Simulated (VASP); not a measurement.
A convergence study with VASP on Al (space group Fm-3m): a few settings are varied, all else stays as given below, so the limit is that of these other settings.

```
Al
1.0
    0.00000     2.03107     2.03107
    2.03107     0.00000     2.03107
    2.03107     2.03107     0.00000
Al
1
Direct
  0.00000   0.00000   0.00000
```

Computed with PBEsol GGA, VASP's PBE PAW potentials (set 64) (plane waves; VASP 6.6.1). The last row used: 300 eV cut-off, 14×14×14 Γ-centred mesh, Gaussian smearing of 0.10 eV, potentials Al.

```tsv
setting	E (eV/atom)	pressure (GPa)	irreducible k-points
NBANDS = 2	-4.0702	-3.31	104
NBANDS = 3	-4.0754	-2.89	104
NBANDS = 4	-4.0754	-2.89	104
NBANDS = 5	-4.0754	-2.89	104
NBANDS = 6	-4.0754	-2.89	104
NBANDS = 8	-4.0754	-2.89	104
NBANDS = 12	-4.0754	-2.89	104
NBANDS = 18	-4.0754	-2.88	104
NBANDS = 34	-4.0754	-2.89	104
```

VASP warned of too few bands at NBANDS = 2; NBANDS = 3.

Left out are rungs that failed or repeat a setting and relaxations that didn't move; long series are thinned to 24 rows.

The structure is a typed Al crystal (space group no. 225). The cell was not relaxed at this level.
